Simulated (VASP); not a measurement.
# CHBrClF: 2 changes to a working input (electric field gradients)

CHBrClF, molecule in box, 5 atoms in the cell. LDA, electric field gradients; PAW potentials F, C, Cl, Br, H (LDA set).

This input works:

INCAR:
```
SYSTEM = HCBrClF
GGA = CA ; PREC = Accurate
ENCUT = 600 ; EDIFF = 1E-7
LREAL = .False. ; LASPH = .True.
ALGO = Normal ; NELM = 120
LWAVE = .False. ; LCHARG = .False.
ISMEAR = 0 ; SIGMA = 0.01
LEFG = .True. ; QUAD_EFG = 0 0 -81.65 313 2.86
```

KPOINTS:
```
k-points
0
Gamma
  1 1 1
```

POSCAR:
```
HCBrClF
1.0
   10.7300000000      0.0000000000      0.0000000000
    0.0000000000     10.1000000000      0.0000000000
    0.0000000000      0.0000000000     10.4800000000
F C Cl Br H
1 1 1 1 1
Direct
    0.4533923523      0.5132277188      0.6184494294
    0.5017148201      0.5069801980      0.5007967576
    0.6272040988      0.3958811921      0.4988024790
    0.3727959012      0.4560099010      0.3815505706
    0.5350046542      0.6041188079      0.4719608721
```

Commands:
```
cat potpaw_LDA.64/F/POTCAR potpaw_LDA.64/C/POTCAR potpaw_LDA.64/Cl/POTCAR potpaw_LDA.64/Br/POTCAR potpaw_LDA.64/H/POTCAR > POTCAR
mpirun -np 4 vasp_gam > vasp.out
```

Change A:

```
- ENCUT = 600
+ ENCUT = 180
```

Change B:

```
- EDIFF = 1e-07
+ EDIFF = 0.01
```

How does each of the changed runs end?

## Answer

- A: The run ends normally, but its results are wrong: Vzz off by up to 105.91 V/Å²; asymmetry off by up to 0.226. Cutoff far too low.
- B: The run ends normally, but its results are wrong: Vzz off by up to 9.27 V/Å². Threshold far too loose.

The working inputs serve as the yardstick here. Their own meshes and cutoffs needn't be converged.

Run times: 4 timed runs behind this (inputs of 5 atoms) took 2.4 s to 11 min of wall time each, on 4 MPI ranks of AMD EPYC 9R45 (Zen 5). Of these: LDA relaxation, 11 min. The hosts were shared with other jobs.
